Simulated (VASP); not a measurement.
Input:

```xyz
3
Lattice="0.0000 3.1044 3.1044 3.1044 0.0000 3.1044 3.1044 3.1044 0.0000" Properties=species:S:1:pos:R:3 pbc="T T T"
Mg     1.5522     1.5522     1.5522
Mg     4.6566     4.6566     4.6566
Si     0.0000     0.0000     0.0000
```

Computed with rev-vdW-DF2, VASP's PBE PAW potentials (set 64) (plane waves; VASP). Run with 520 eV cut-off, 6×6×6 Γ-centred mesh, Gaussian smearing of 0.050 eV, potentials Mg Si.

Question: Give the stress tensor in GPa (positive for a compressed cell).

Answer: 
```
3.86  0.00  0.00
0.00  3.86  0.00
0.00  0.00  3.86
```
The pressure is its mean diagonal, 3.86 GPa.

The compound is Mg2Si in the antifluorite structure. This cell is one point of a volume scan, at 0.94 of the reference volume.
